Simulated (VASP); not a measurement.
OSZICAR of a VASP run on S:

**OSZICAR**
```
       N       E                     dE             d eps       ncg     rms           ort
SDA:   1    -0.606176181507E+01   -0.60618E+01    0.00000E+00     8   0.250E-01   0.000E+00
CGA:   2    -0.607190307345E+01   -0.10141E-01   -0.10147E-01     8   0.619E-02  -0.162E-04
CGA:   3    -0.607350439604E+01   -0.16013E-02   -0.16020E-02     8   0.292E-02  -0.118E-04
SDA:   4    -0.616499705260E+01   -0.91493E-01   -0.90797E-01     8   0.161E+01   0.164E-02
CGA:   5    -0.631265190970E+01   -0.14765E+00   -0.42175E+00     8   0.112E+00   0.437E-01
CGA:   6    -0.634965403487E+01   -0.37002E-01   -0.37046E-01     8   0.599E-01  -0.123E-04
CGA:   7    -0.637141521558E+01   -0.21761E-01   -0.21766E-01     8   0.935E-02   0.394E-04
CGA:   8    -0.637532646894E+01   -0.39113E-02   -0.39114E-02     8   0.385E-02   0.455E-05
CGA:   9    -0.637663987480E+01   -0.13134E-02   -0.13134E-02     8   0.895E-03   0.992E-06
CGA:  10    -0.637703938658E+01   -0.39951E-03   -0.39947E-03     8   0.243E-03   0.244E-05
CGA:  11    -0.637713076876E+01   -0.91382E-04   -0.91317E-04     8   0.636E-04  -0.119E-05
CGA:  12    -0.637715729659E+01   -0.26528E-04   -0.26527E-04     8   0.126E-04  -0.265E-06
CGA:  13    -0.637716244364E+01   -0.51470E-05   -0.51441E-05     8   0.316E-05  -0.264E-06
CGA:  14    -0.637716385472E+01   -0.14111E-05   -0.14233E-05     8   0.909E-06  -0.312E-06
CGA:  15    -0.637716424758E+01   -0.39286E-06   -0.39598E-06     8   0.260E-06  -0.484E-07
   1 F= -.63771642E+01 E0= -.63771642E+01  d E =-.902456E-15  mag=     2.0000
```

Task: Which electronic solver shows in the log?

Result: It is steepest descent (the opening step of the all-band solvers) and then all-band conjugate gradients (ALGO = All or Conjugate). The INCAR had ALGO = All.

Task: How was spin treated?

Result: Collinear spin (ISPIN = 2): the summary line carries one mag value, 2.00 μB in the cell.

Task: Can the final energy be trusted as converged?

Result: Self-consistency was reached. It stopped with EDIFF = 1E-6, NELM = 200 (TPSS meta-GGA, plane waves, VASP's PBE PAW potentials (set 64)). The atom may not be in its lowest state.

The cell is a free atom in a box. The total moment is imposed (NUPDOWN = 2) and matches the triplet ground state of sulfur. What stays unchecked is whether another filling of the p orbitals would lie lower.
